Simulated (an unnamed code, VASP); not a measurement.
# Cross-check of Te2Mo between VASP and the unnamed code

Aim: how closely do two programs agree when they are given the same cell, functional and k mesh? Of the first pair: The structure shown is the start of the unnamed-code relaxation below; VASP solves that cell, so the two are compared at the walk's first step.

Main program and level: unnamed code; plane waves, with VASP 6.6.1 beside it; PBEsol.

**1. The starting structure**

The cell holds 3 atoms: 1 Mo and 2 Te. Cell: a = 3.976 Å, b = 3.976 Å, c = 30.489 Å, α = 90.0°, β = 90.0°, γ = 120.0°. Vacuum lies along c. The height across the vacuum is the one that the program set for its solve, not the one typed.

**2. The unnamed code: relaxation, PBEsol**

The unnamed code runs on its default PAW (the set named soft_2) files.

The two programs are compared at the cell with which this relaxation starts, whose forces are those of its first step.

The input, input.yaml:

```yaml
crystal:
  lattice:
    - [3.976, 0.0, 0.0]
    - [-1.988, 3.4433170054, 0.0]
    - [0.0, 0.0, 19.344293448]
  atoms:
    - { symbol: Mo, position: [0.0, 0.0, 0.5] }
    - { symbol: Te, position: [0.3333333333, 0.6666666667, 0.586441344] }
    - { symbol: Te, position: [0.6666666667, 0.3333333333, 0.413558656] }
  periodic: [true, true, false]
kpoints:
  mp_grid: { grid: [6, 6, 1] }
hamiltonian:
  xc: pbesol
scf:
  occupations: { method: fermi_dirac, width: 0.02 }
relax:
  f_tol: 0.01
  max_steps: 80
  cell: {}
```

Started as:

```console
> dft run input.yaml --threads 4 --pin off --max-ram 14745MiB --backend cpu --events-out ev --progress --plain --runs-dir out
```

Numbers of over 12 decimals in the logs are rounded to 6 here.

Log:

```text
Warning: crystal.periodic: the lattice vector that does not repeat stood 0.000° off the slab's normal, 19.344 Å along it as the deck builds it. The run solves the slab on a vector along the normal, 30.489 Å long, with every atom where it was (on the deck's vector they left 16.00 Å outside them, and the widest stretch free of ions among them is 1.67 Å). A fractional position that the run reports is one of the run's ce [...]
crystal.periodic: the lattice vector that does not repeat stood 0.000° off the slab's normal, 19.344 Å along it as the deck builds it. The run solves the slab on a vector along the normal, 30.489 Å long, with every atom where it was (on the deck's vector they left 16.00 Å outside them, and the widest stretch free of ions among them is 1.67 Å). A fractional position that the run reports is one of the run's cell, which [...]
Engine: dft, aarch64-unknown-linux-gnu
Pseudopotentials: kind: paw
Pseudopotential: Mo, paw, valence charge 14, recommended cutoff 420 eV (normal), Mo.paw
Pseudopotential: Te, paw, valence charge 16, recommended cutoff 420 eV (normal), Te.paw
Functional definition: PBEsol
  exchange = pbesol_x
  correlation = pbesol_c
Crystal: 3 atoms, lattice volume = 417.408 Å³
Basis set: ecut = 420 eV, 8237 PW (Γ), exchange–correlation on 54×54×432 points (8 copies of the dense FFT grid, shifted against one another)
Bands: 28, of which v1, the nominal top of the filled ones, is band 23 counted from 1 (22 counted from 0)
Symmetry: 12 space group operations
Space group: P-3m1 (ITA 164), of the structure as read, at distance tolerance 7.5e-5 Å
k-points: 7 of 36
Non-local potential: Mo, projectors of the file, l = 0: 3, l = 1: 2, l = 2: 2, l = 3: 1
Non-local potential: Te, projectors of the file, l = 0: 2, l = 1: 2, l = 2: 2, l = 3: 2
PAW form: soft (Blöchl's): semilocal exchange-correlation on the pseudo side does not see the compensation charge
PAW frozen core: Mo, regenerated for the run's functional, and the local potential with it (the file was generated under x = pbe(κ = 0.804, μ = 0.219515), c = pbe(β = 0.066725))
PAW frozen core: Te, regenerated for the run's functional, and the local potential with it (the file was generated under x = pbe(κ = 0.804, μ = 0.219515), c = pbe(β = 0.066725))
PAW one-centre angular grid: Mo, 590 points (default); XC on 64 Gauss nodes
PAW one-centre angular grid: Te, 590 points (default); XC on 64 Gauss nodes
Initial density: superposition of atomic densities (neutral atoms: chi_scale 0, normalization atom), corrected by the library's trained network
Initial wavefunctions: pseudopotential atomic-orbital guess
Functional: x = pbesol(κ = 0.804, μ = 0.123457), c = pbesol(β = 0.046)
SCF iter   1: F=—  HF=-18699.780070 eV  |F-HF|=—  |Δ(HF+E_count)|=         —  Δρ=4.56e-3  dr2=5.57e-2  ethr=1.77e-3  ⟨swp⟩=15.4  Hψ=1439  notcnv=0
[...]
SCF iter   3: F=—  HF=-18700.783636 eV  |F-HF|=—  |Δ(HF+E_count)|=   4.85e-3  Δρ=8.22e-4  dr2=3.81e-3  ethr=3.76e-5  ⟨swp⟩=4.3  Hψ=508  notcnv=0
SCF iter   4: F=—  HF=-18700.782678 eV  |F-HF|=—  |Δ(HF+E_count)|=   9.58e-4  Δρ=2.29e-4  dr2=4.11e-4  ethr=8.27e-6  ⟨swp⟩=3.9  Hψ=531  notcnv=0
SCF iter   5: F=—  HF=-18700.782621 eV  |F-HF|=—  |Δ(HF+E_count)|=   5.72e-5  Δρ=6.10e-5  dr2=3.78e-5  ethr=8.93e-7  ⟨swp⟩=2.9  Hψ=360  notcnv=0
SCF iter   6: F=—  HF=-18700.782696 eV  |F-HF|=—  |Δ(HF+E_count)|=   7.56e-5  Δρ=1.70e-5  dr2=1.24e-6  ethr=8.22e-8  ⟨swp⟩=3.1  Hψ=360  notcnv=0
SCF iter   7: F=-18700.782697 eV  HF=-18700.782697 eV  |F-HF|=6.93e-8  |Δ(HF+E_count)|=   9.27e-7  Δρ=4.25e-6  dr2=1.35e-7  ethr=6.52e-10  ⟨swp⟩=7.7  Hψ=940  notcnv=0
SCF 4 converged in 7 iterations: F = -18700.782697 eV  dr2 = 1.35e-7
relax step   4: F+E_penalty+E_count = -18700.78269724 eV  Δ(F+E_penalty+E_count) = -1.267e-1 eV  max|allowed force component| = 5.088e-2 eV/Å  Δτ_max = 0.1049 Å  P = +0.801 N/m  Ω = 304.531 Å³  energy of the carried Pulay correction = +4.120e-3 eV  fix = [c, alpha, beta]  reactions: c +0.000 N/m  (7 SCF iters, dr2 threshold 3.00e-7 eV, accepted)
[...]
relax step   5: F+E_penalty+E_count = -18700.78679956 eV  Δ(F+E_penalty+E_count) = -4.102e-3 eV  max|allowed force component| = 1.112e-2 eV/Å  Δτ_max = 0.0192 Å  P = -0.306 N/m  Ω = 311.311 Å³  energy of the carried Pulay correction = +3.836e-3 eV  fix = [c, alpha, beta]  reactions: c -0.000 N/m  (6 SCF iters, dr2 threshold 3.00e-7 eV, accepted)
[...]
relax step   6: F+E_penalty+E_count = -18700.78735976 eV  Δ(F+E_penalty+E_count) = -5.602e-4 eV  max|allowed force component| = 9.123e-3 eV/Å  Δτ_max = 0.0023 Å  P = +0.015 N/m  Ω = 309.658 Å³  energy of the carried Pulay correction = +3.905e-3 eV  fix = [c, alpha, beta]  reactions: c +0.000 N/m  (6 SCF iters, dr2 threshold 1.31e-7 eV, accepted)
[...]
relax step   7: F+E_penalty+E_count = -18700.78497074 eV  Δ(F+E_penalty+E_count) = +2.389e-3 eV  max|allowed force component| = 9.912e-3 eV/Å  Δτ_max = 0.0000 Å  P = +0.002 N/m  Ω = 309.658 Å³  fix = [c, alpha, beta]  reactions: c +0.000 N/m  stress off target by 2.43e-3 N/m on what of the cell is left free  SCF on the basis re-selected at this cell (its energy is not comparable with the rows above)  (7 SCF iters)
basis re-selected at this cell: Δ(F+E_penalty+E_count) = +2.389e-3 eV, ΔP = -0.012 N/m vs the last step (what re-selecting the basis moved, of the pressure what is left beyond the Pulay correction that the steps carried, after the strain that the cell walked since its last selection, with what the two solves' SCF thresholds leave and, on support functions, any second-order correction that the steps lacked; it is no measure of the basis error at this ecutwfc). The dense FFT grid was sized anew with the basis: this SCF ran on 24×24×216 points, the steps before it on 27×27×216, so part of this shift can come from that change (see relax.cell in the input reference). [rest of the remark cut]
SCF converged after 7 iterations
Free energy (F): -18700.784971 eV
Harris-Foulkes:  -18700.784971 eV  (|F-HF|=1.96e-10)
Internal energy: -18700.781835 eV  (E = F + TS)
E sigma→0 (E₀):  -18700.783403 eV
Entropy (-TS):   -0.003136 eV (-1.045 meV/atom)
Fermi energy:    -4.125294 eV
--- Per-component energies (eV) ---
  E_band       = -1362.904869
  E_kinetic    = 805.840666
  E_local      = -111210.541789  (includes V_loc(G=0)·N_el)
  E_nonlocal   = -469.534453
  E_hartree    = 55428.241622
  E_xc         = -430.080923
  E_vxc        = -438.041178  (∫ρ·V_xc dr)
  E_paw        = -12314.365563  (= ΣΔE_a)
  E_vpaw       = -907.110593  (= ΣTr[D̂ρ^β])
  E_aug_tail   = -0.000325  (compensation charges beyond the density's cutoff)
  E_ewald      = 49488.700000
  E_core_change = 0.958930  (= ΣΔE_core)
  E_smearing   = -0.003136  (= −TS)
  E_closure    = -0.000000  (closes the sum)
  Σ components = -18700.784971   (vs F -18700.784971, Δ=0.00e0)
--- Forces (eV/Å), atoms counted from 1 ---
  atom   1  Mo     0.00000000     0.00000000     0.00000000
  atom   2  Te     0.00000000     0.00000000     0.00991197
  atom   3  Te    -0.00000000    -0.00000000    -0.00991197
  max |Σ_I F_I| component: 2.31e-18 eV/Å
--- 2D stress c σ (N/m, compression-positive) ---
        0.002434       0.000000       0.000000
        0.000000       0.002434       0.000000
        0.000000       0.000000       0.000000
  P = ½ c Tr σ = 0.0024 N/m
--- Relaxed structure (6 steps of the walk, 6 accepted, 1 SCFs on fresh bases) ---
  F+E_penalty+E_count = -18700.78497074 eV   max|allowed force component| = 9.912e-3 eV/Å   (the final SCF, on the basis selected at the relaxed cell)
  cell:  # Å, volume = 309.6585 Å³
    - [3.424582, 0.0, 0]
    - [-1.712291, 2.965775, 0]
    - [0, 0, 30.488587]
  atoms:
    - { symbol: Mo, position: [0, 0, 0.317238] }
    - { symbol: Te, position: [0.333333, 0.666667, 0.378502] }
    - { symbol: Te, position: [0.666667, 0.333333, 0.255975] }
```

Wall time 10 s (4 threads of Arm Neoverse V1, shared host); peak memory 0.72 GiB.

The column dr2 measures how far the density is from self-consistency, as an energy; F and HF (Harris–Foulkes) agree once it is small.

**3. VASP: single point, PBEsol, start cell, pair 1**

The same cell, functional, mesh and smearing now go to VASP, with its own data sets.

Lines of VASP's logs that name or quote its potential files are left out.

The input, INCAR:

```
SYSTEM = Te2Mo
PREC = Accurate
ENCUT = 400
EDIFF = 1E-06
NELM = 120
ISMEAR = -1
SIGMA = 0.02
LREAL = .FALSE.
ALGO = Normal
GGA = PS
NBANDS = 19
LASPH = .TRUE.
LORBIT = 11
LWAVE = .FALSE.
LCHARG = .FALSE.
ISIF = 2
LDIPOL = .TRUE.
IDIPOL = 3
DIPOL = 0.5 0.5 0.317
LVHAR = .TRUE.
GGA_COMPAT = .FALSE.
NELMDL = -8
```

The input, POSCAR:

```
Te2Mo
1.0
    3.9760000000      0.0000000000      0.0000000000
   -1.9880000000      3.4433170000      0.0000000000
    0.0000000000      0.0000000000     30.4885870000
Mo Te
1 2
Direct
    0.0000000000      0.0000000000      0.3172382833
    0.3333333333      0.6666666667      0.3720832815
    0.6666666667      0.3333333333      0.2623932851
```

The input, KPOINTS:

```
Automatic mesh
0
Gamma
6 6 1
0 0 0
```

PAW data sets: Mo_sv and Te (PBE family, release 64).

Started as:

```console
> mpirun -np 1 vasp_std
```

Log:

```text
[banner, memory and clock lines left out]
running    1 mpi-ranks, on    1 nodes
 distrk:  each k-point on    1 cores,    1 groups
 distr:  one band on    1 cores,    1 groups

 POSCAR found type information on POSCAR MoTe
 POSCAR found :  2 types and       3 ions
|                                                                             |
|               ----> ADVICE to this user running VASP <----                  |
|                                                                             |
|     You enforced a specific xc type in the INCAR file but a different       |
|     [... a line on the potential file left out ...]
|     I HOPE YOU KNOW WHAT YOU ARE DOING!                                     |
|                                                                             |

 LDA part: xc-table for (Slater+PW92), standard interpolation
 POSCAR, INCAR and KPOINTS ok, starting setup
 FFT: planning ... GRIDC
 FFT: planning ... GRID_SOFT
 FFT: planning ... GRID
 WAVECAR not read
 entering main loop
       N       E                     dE             d eps       ncg     rms          rms(c)
DAV:   1     0.112406807243E+03    0.11241E+03   -0.10536E+04   378   0.783E+02
DAV:   2    -0.775745049217E+01   -0.12016E+03   -0.11894E+03   376   0.164E+02
DAV:   3    -0.189415318301E+02   -0.11184E+02   -0.11087E+02   374   0.436E+01
DAV:   4    -0.192016117203E+02   -0.26008E+00   -0.25829E+00   409   0.705E+00
DAV:   5    -0.192041369266E+02   -0.25252E-02   -0.25246E-02   357   0.816E-01
DAV:   6    -0.192042209718E+02   -0.84045E-04   -0.84044E-04   395   0.116E-01
DAV:   7    -0.192042217476E+02   -0.77581E-06   -0.77555E-06   369   0.117E-02
DAV:   8    -0.192042217688E+02   -0.21247E-07   -0.21129E-07   288   0.160E-03    0.116E+01
DAV:   9    -0.191826527511E+02    0.21569E-01   -0.17360E+01   266   0.183E+01    0.930E+00
DAV:  10    -0.185168564363E+02    0.66580E+00   -0.17772E+01   269   0.164E+01    0.500E+00
DAV:  11    -0.181435289971E+02    0.37333E+00   -0.12743E+00   293   0.543E+00    0.157E+00
DAV:  12    -0.181146500912E+02    0.28879E-01   -0.21232E-01   301   0.219E+00    0.608E-01
DAV:  13    -0.181138642979E+02    0.78579E-03   -0.41965E-03   323   0.380E-01    0.374E-01
DAV:  14    -0.181129886897E+02    0.87561E-03   -0.36122E-03   304   0.305E-01    0.228E-01
[...]
DAV:  20    -0.181128976007E+02   -0.58933E-04   -0.73632E-06   311   0.107E-02    0.538E-03
DAV:  21    -0.181129222299E+02   -0.24629E-04   -0.60122E-07   242   0.363E-03    0.394E-03
DAV:  22    -0.181129505479E+02   -0.28318E-04   -0.20383E-06   249   0.561E-03    0.265E-03
DAV:  23    -0.181129606257E+02   -0.10078E-04   -0.38254E-07   240   0.238E-03    0.948E-04
DAV:  24    -0.181129686223E+02   -0.79966E-05   -0.21561E-07   217   0.192E-03    0.171E-03
DAV:  25    -0.181129699334E+02   -0.13111E-05   -0.56233E-08   219   0.106E-03    0.543E-04
DAV:  26    -0.181129721283E+02   -0.21949E-05   -0.37379E-08   191   0.727E-04    0.644E-04
DAV:  27    -0.181129728962E+02   -0.76792E-06   -0.87365E-09   172   0.426E-04
   1 F= -.18112973E+02 E0= -.18111895E+02  d E =-.215558E-02
```

(Continued in part 2 of 2.)

[Lines on the potential files, build, host, timing and source positions are cut from VASP's logs without a mark.]

[Logs are printed without paths, hosts, clocks, repeated set-up lines and the standing remarks that a program may print on its own settings, such as how far it seeks lower states.]

[Hosts, paths, dates, database ids (printed as entryN), source tags and the programs' standing remarks are cut or masked in the printed files.]

[VASP runs that did not converge can be left out without a line of their own.]
